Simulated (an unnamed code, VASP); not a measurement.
# Al in two plane-wave programs, part 2 of 2

One calculation is typed for both programs; each brings its own data sets. How far apart do they land? Of the first pair: The structure shown is the start of the unnamed-code relaxation below; VASP solves that cell, so the two are compared at the walk's first step.

VASP 6.6.1 and the unnamed code.

So far. Step 4 (Comparison): The forces differ by 1.2 meV/Å r.m.s., which is 3.4 % of the r.m.s. force of 0.034 eV/Å (both taken over all components). Where the cell holds vacuum, a pressure given here is an average over it and none of the material. Step 5 (unnamed code: relaxation, PBEsol): This is the run of step 2 again, met here at its other cell.

## (6) VASP: single point, PBEsol, relaxed atoms in a fixed cell, pair 2

Level of this step: PBEsol; plane waves and PAW (Al) (VASP).

The same cell, functional, mesh and smearing now go to VASP, with its own data sets.

INCAR reads:

```
SYSTEM = Al
PREC = Accurate
ENCUT = 400
EDIFF = 1E-06
NELM = 120
ISMEAR = -1
SIGMA = 0.05
LREAL = .FALSE.
ALGO = Normal
GGA = PS
NBANDS = 25
LORBIT = 11
LWAVE = .FALSE.
LCHARG = .FALSE.
ISIF = 2
LASPH = .TRUE.
GGA_COMPAT = .FALSE.
KPAR = 2
```

POSCAR reads:

```
Al
1.0
    2.8637824638      0.0000000000      0.0000000000
    0.0000000000      2.8637824638      0.0000000000
    0.0000000000      0.0000000000     32.2250000000
Al
10
Direct
    1.0000000000      0.0000000000      0.7850654756
    0.5000000000      0.5000000000      0.7214538571
    1.0000000000      0.0000000000      0.6575362658
    0.5000000000      0.5000000000      0.5942591160
    1.0000000000      0.0000000000      0.5314197050
    0.5000000000      0.5000000000      0.4685802950
    1.0000000000      0.0000000000      0.4057408840
    0.5000000000      0.5000000000      0.3424637342
    1.0000000000      0.0000000000      0.2785461429
    0.5000000000      0.5000000000      0.2149345244
```

KPOINTS reads:

```
Automatic mesh
0
Gamma
10 10 1
0 0 0
```

The projector-augmented-wave data sets are Al (PBE family, release 64).

Run with:

```
$ mpirun -np 2 vasp_std
```

Numbers of over 12 decimals in the logs are rounded to 6 here.

The program printed:

```text
[banner, memory and clock lines left out]
running    2 mpi-ranks, on    1 nodes
[...]
[... a notice as in an earlier step ...]

 LDA part: xc-table for (Slater+PW92), standard interpolation
 POSCAR, INCAR and KPOINTS ok, starting setup
[...]
entering main loop
       N       E                     dE             d eps       ncg     rms          rms(c)
DAV:   1     0.467323633545E+02    0.46732E+02   -0.85486E+03  1050   0.738E+02
DAV:   2    -0.363354234202E+02   -0.83068E+02   -0.76604E+02  1353   0.125E+02
DAV:   3    -0.405411131129E+02   -0.42057E+01   -0.40248E+01  1537   0.265E+01
DAV:   4    -0.406835111958E+02   -0.14240E+00   -0.14078E+00  1652   0.544E+00
[...]
DAV:  23    -0.397475128759E+02   -0.11955E-05   -0.41054E-08   752   0.902E-04    0.879E-04
DAV:  24    -0.397475140592E+02   -0.11833E-05   -0.54553E-08   724   0.751E-04    0.305E-04
DAV:  25    -0.397475140840E+02   -0.24760E-07   -0.84825E-09   717   0.426E-04
   1 F= -.39747514E+02 E0= -.39731681E+02  d E =-.316655E-01
```

OUTCAR, selected parts (step 6):

```text
  Total       -5.0148344     -5.0148344     -0.0629169      0.0000000      0.0000000     -0.0000000
  in kB      -30.4014432    -30.4014432     -0.3814214      0.0000000      0.0000000     -0.0000000
  external PRESSURE =     -20.3947692 kB  Pullay stress =       0.0000000 kB

 POSITION                                       TOTAL-FORCE (eV/Angst)
 -----------------------------------------------------------------------------------
      0.00000      0.00000     25.29873        -0.000000     -0.000000      0.004616
      1.43189      1.43189     23.24885        -0.000000     -0.000000      0.003914
      0.00000      0.00000     21.18911        -0.000000      0.000000      0.001823
      1.43189      1.43189     19.15000         0.000000      0.000000     -0.015644
      0.00000      0.00000     17.12500        -0.000000      0.000000     -0.047109
      1.43189      1.43189     15.10000        -0.000000     -0.000000      0.047109
      0.00000      0.00000     13.07500        -0.000000      0.000000      0.015644
      1.43189      1.43189     11.03589        -0.000000      0.000000     -0.001823
      0.00000      0.00000      8.97615         0.000000      0.000000     -0.003914
      1.43189      1.43189      6.92627        -0.000000      0.000000     -0.004616
 -----------------------------------------------------------------------------------
    total drift:                               -0.000000      0.000000     -0.000000

  FREE ENERGIE OF THE ION-ELECTRON SYSTEM (eV)
  ---------------------------------------------------
  free  energy   TOTEN  =       -39.7475140840 eV

  energy  without entropy=      -39.7158485862  energy(sigma->0) =      -39.73168134

[... 2 parts as in an earlier step ...]

[... 1 further part left out ...]
[key lines of the parts left out:]
E-fermi :   3.4257
```

## (7) Comparison

The largest component of a force difference here is 4 meV/Å. Where the cell holds vacuum, a pressure given here is an average over it and none of the material.

## (8) the unnamed code: single point, PBEsol, pair 3

With cell and atoms fixed, the geometry can't cause a difference; cores, projectors, grids and the points listed under the comparison can.

The cell is taken from a series of runs on this material, whose earlier steps may have relaxed, scaled, displaced or heated it; both programs get it as it stands.

input.yaml reads:

```yaml
crystal:
  lattice:
    - [2.8637824638, 0.0, 0.0]
    - [0.0, 2.8637824638, 0.0]
    - [0.0, 0.0, 32.225]
  atoms:
    - { symbol: Al, position: [0.0, 0.0, 0.7850654756] }
    - { symbol: Al, position: [0.5, 0.5, 0.7214538571] }
    - { symbol: Al, position: [0.0, 0.0, 0.6575362658] }
    - { symbol: Al, position: [0.5, 0.5, 0.594259116] }
    - { symbol: Al, position: [0.0, 0.0, 0.531419705] }
    - { symbol: Al, position: [0.5, 0.5, 0.468580295] }
    - { symbol: Al, position: [0.0, 0.0, 0.405740884] }
    - { symbol: Al, position: [0.5, 0.5, 0.3424637342] }
    - { symbol: Al, position: [0.0, 0.0, 0.2785461429] }
    - { symbol: Al, position: [0.5, 0.5, 0.2149345244] }
kpoints:
  mp_grid: { grid: [14, 14, 1] }
scf:
  occupations: { method: fermi_dirac, width: 0.05 }
  n_extra_bands: 11
hamiltonian:
  xc: pbesol
  pseudopotentials: { kind: paw, paw: { folder: soft_1 }, xc_functional: pbe }
output:
  forces: true
  write_potential: true
  volumetric_format: []
  dos:
    projected: true
    de: 0.05
    e_range: [-30, 12]
    method: { smearing: { sigma: 0.15, scheme: gaussian } }
  eigenstates:
    kpoints:
      - [0.5, 0.5, 0.0]
      - [0.475, 0.475, 0.0]
      - [0.45, 0.45, 0.0]
      - [0.425, 0.425, 0.0]
      - [0.4, 0.4, 0.0]
      - [0.375, 0.375, 0.0]
      - [0.35, 0.35, 0.0]
      - [0.325, 0.325, 0.0]
      - [0.3, 0.3, 0.0]
      - [0.275, 0.275, 0.0]
      - [0.25, 0.25, 0.0]
      - [0.225, 0.225, 0.0]
      - [0.2, 0.2, 0.0]
      - [0.175, 0.175, 0.0]
      - [0.15, 0.15, 0.0]
      - [0.125, 0.125, 0.0]
      - [0.1, 0.1, 0.0]
      - [0.075, 0.075, 0.0]
      - [0.05, 0.05, 0.0]
      - [0.025, 0.025, 0.0]
      - [0.0, 0.0, 0.0]
      - [0.03571429, 0.0, 0.0]
      - [0.07142857, 0.0, 0.0]
      - [0.10714286, 0.0, 0.0]
      - [0.14285714, 0.0, 0.0]
      - [0.17857143, 0.0, 0.0]
      - [0.21428571, 0.0, 0.0]
      - [0.25, 0.0, 0.0]
      - [0.28571429, 0.0, 0.0]
      - [0.32142857, 0.0, 0.0]
      - [0.35714286, 0.0, 0.0]
      - [0.39285714, 0.0, 0.0]
      - [0.42857143, 0.0, 0.0]
      - [0.46428571, 0.0, 0.0]
      - [0.5, 0.0, 0.0]
      - [0.5, 0.03571429, 0.0]
      - [0.5, 0.07142857, 0.0]
      - [0.5, 0.10714286, 0.0]
      - [0.5, 0.14285714, 0.0]
      - [0.5, 0.17857143, 0.0]
      - [0.5, 0.21428571, 0.0]
      - [0.5, 0.25, 0.0]
      - [0.5, 0.28571429, 0.0]
      - [0.5, 0.32142857, 0.0]
      - [0.5, 0.35714286, 0.0]
      - [0.5, 0.39285714, 0.0]
      - [0.5, 0.42857143, 0.0]
      - [0.5, 0.46428571, 0.0]
    e_range: [-8.0, 4.0]
    unfold:
      supercell_matrix: [[1, 0, 0], [0, 1, 0], [0, 0, 1]]
      layers:
        axis: 3
        edges: [0.090807, 0.310505, 0.404429, 0.595571, 0.689494, 0.909192]
```

Run with:

```
$ dft run input.yaml --threads 4 --pin off --max-ram 11264MiB --backend cpu --events-out ev --progress --plain --runs-dir out
```

The program printed:

```text
[...]
Crystal: 10 atoms, lattice volume = 264.285 Å³
Basis set: ecut = 420 eV, 5167 PW (Γ), exchange–correlation on 40×40×432 points (8 copies of the dense FFT grid, shifted against one another)
Bands: 26, of which v1, the nominal top of the filled ones, is band 15 counted from 1 (14 counted from 0)
Symmetry: 16 space group operations
[...]
k-points: 36 of 196
[...]
max |Σ_I F_I| component: 2.78e-17 eV/Å
--- Band table (eV; the first three rows and the last of 36) ---
  k-point 0: bands = [... 11 lower, 2.9588, 4.4506, 5.8973, 6.9526, 7.8560, 8.0153, 8.6940, 8.9669, ... 7 higher]
  k-point 1: bands = [... 11 lower, 3.0447, 4.5343, 5.9786, 6.9966, 7.0360, 7.2617, 7.6177, 7.9576, ... 7 higher]
  k-point 2: bands = [... 11 lower, 3.2951, 4.7446, 5.0365, 5.3335, 5.6076, 6.1602, 6.2852, 6.8443, ... 7 higher]
  k-point 35: bands = [... 11 lower, 2.1247, 2.3809, 2.3809, 2.5114, 2.5114, 3.0324, 3.0324, 3.1961, ... 7 higher]
[key lines of the parts left out:]
SCF converged after 7 iterations
Free energy (F): -5244.300835 eV
Fermi energy:    3.320923 eV
```

Elapsed: 9.2 s, on 4 threads of Arm Neoverse V1, shared host; peak memory 0.65 GiB.

## (9) VASP: single point, PBEsol, pair 3

The same cell, functional, mesh and smearing now go to VASP, with its own data sets.

INCAR is that of step 6.

POSCAR is that of step 6.

KPOINTS reads:

```
Automatic mesh
0
Gamma
14 14 1
0 0 0
```

Run with:

```
$ mpirun -np 2 vasp_std
```

The program printed:

```text
[... set-up lines as in an earlier step ...]
 entering main loop
       N       E                     dE             d eps       ncg     rms          rms(c)
DAV:   1     0.461110433489E+02    0.46111E+02   -0.85399E+03  1800   0.738E+02
DAV:   2    -0.361750988445E+02   -0.82286E+02   -0.75170E+02  2289   0.125E+02
DAV:   3    -0.405699453403E+02   -0.43948E+01   -0.41793E+01  2630   0.269E+01
DAV:   4    -0.407267909935E+02   -0.15685E+00   -0.15578E+00  2759   0.577E+00
[...]
DAV:  21    -0.397329920646E+02   -0.20019E-04   -0.14653E-06  1582   0.393E-03    0.237E-03
DAV:  22    -0.397329935885E+02   -0.15238E-05   -0.13140E-07  1422   0.155E-03    0.717E-04
DAV:  23    -0.397329938007E+02   -0.21224E-06   -0.27640E-08  1326   0.811E-04
   1 F= -.39732994E+02 E0= -.39711185E+02  d E =-.436171E-01
```

Hardware: 2 MPI ranks of Intel Xeon 6975P-C (Granite Rapids), shared host.

From OUTCAR (step 9):

```text
  Total       -4.1113725     -4.1113725     -1.8284037      0.0000000      0.0000000      0.0000000
  in kB      -24.9243838    -24.9243838    -11.0843362      0.0000000      0.0000000      0.0000000
  external PRESSURE =     -20.3110346 kB  Pullay stress =       0.0000000 kB

 POSITION                                       TOTAL-FORCE (eV/Angst)
 -----------------------------------------------------------------------------------
      0.00000      0.00000     25.29873         0.000000      0.000000     -0.059154
      1.43189      1.43189     23.24885         0.000000     -0.000000     -0.021886
      0.00000      0.00000     21.18911         0.000000     -0.000000     -0.036031
      1.43189      1.43189     19.15000         0.000000     -0.000000     -0.023108
      0.00000      0.00000     17.12500         0.000000      0.000000      0.053554
      1.43189      1.43189     15.10000        -0.000000     -0.000000     -0.053554
      0.00000      0.00000     13.07500         0.000000     -0.000000      0.023108
      1.43189      1.43189     11.03589         0.000000     -0.000000      0.036031
      0.00000      0.00000      8.97615         0.000000     -0.000000      0.021886
      1.43189      1.43189      6.92627         0.000000     -0.000000      0.059154
 -----------------------------------------------------------------------------------
    total drift:                                0.000000      0.000000     -0.000000

  FREE ENERGIE OF THE ION-ELECTRON SYSTEM (eV)
  ---------------------------------------------------
  free  energy   TOTEN  =       -39.7329938007 eV

  energy  without entropy=      -39.6893767372  energy(sigma->0) =      -39.71118527

[... 1 part as in an earlier step ...]

[... 2 further parts left out ...]
[key lines of the parts left out:]
E-fermi :   3.3686
```

## (10) Differences

Forces (eV/Å; atoms numbered as in POSCAR):

| atom | unnamed code x, y, z | VASP x, y, z |
| --- | --- | --- |
| Al1 | 0.000, 0.000, -0.064 | 0.000, 0.000, -0.059 |
| Al2 | 0.000, 0.000, -0.022 | 0.000, 0.000, -0.022 |
| Al3 | 0.000, 0.000, -0.036 | 0.000, 0.000, -0.036 |
| Al4 | 0.000, 0.000, -0.023 | 0.000, 0.000, -0.023 |
| Al5 | 0.000, 0.000, 0.053 | 0.000, 0.000, 0.054 |
| Al6 | 0.000, 0.000, -0.053 | 0.000, 0.000, -0.054 |
| Al7 | 0.000, 0.000, 0.023 | 0.000, 0.000, 0.023 |
| Al8 | 0.000, 0.000, 0.036 | 0.000, 0.000, 0.036 |
| Al9 | 0.000, 0.000, 0.022 | 0.000, 0.000, 0.022 |
| Al10 | 0.000, 0.000, 0.064 | 0.000, 0.000, 0.059 |

The forces differ by 1.1 meV/Å r.m.s., which is 4.8 % of the r.m.s. force of 0.024 eV/Å (both taken over all components). Where the cell holds vacuum, a pressure given here is an average over it and none of the material.

## (11) Results

- r.m.s. force difference (single point, PBEsol, start cell, pair 1): 1.2 meV/Å
- r.m.s. force difference (single point, PBEsol, relaxed atoms in a fixed cell, pair 2): 1.0 meV/Å
- r.m.s. force difference (single point, PBEsol, pair 3): 1.1 meV/Å

**Reading.** The r.m.s. force difference is 1.2 meV/Å (single point, PBEsol, start cell, pair 1), within the 12 meV/Å picked in this series as the mark of a large difference. Pairs 2 and 3 hold one cell, so they aren't independent. Such differences can come from data sets, numerical settings and the points named under the comparisons, not from the functional's error against experiment.

[Lines on the potential files, build, host, timing and source positions are cut from VASP's logs without a mark.]

[Logs are printed without paths, hosts, clocks, repeated set-up lines and the standing remarks that a program may print on its own settings, such as how far it seeks lower states.]

[Hosts, paths, dates, database ids (printed as entryN), source tags and the programs' standing remarks are cut or masked in the printed files.]

[VASP runs that did not converge can be left out without a line of their own.]
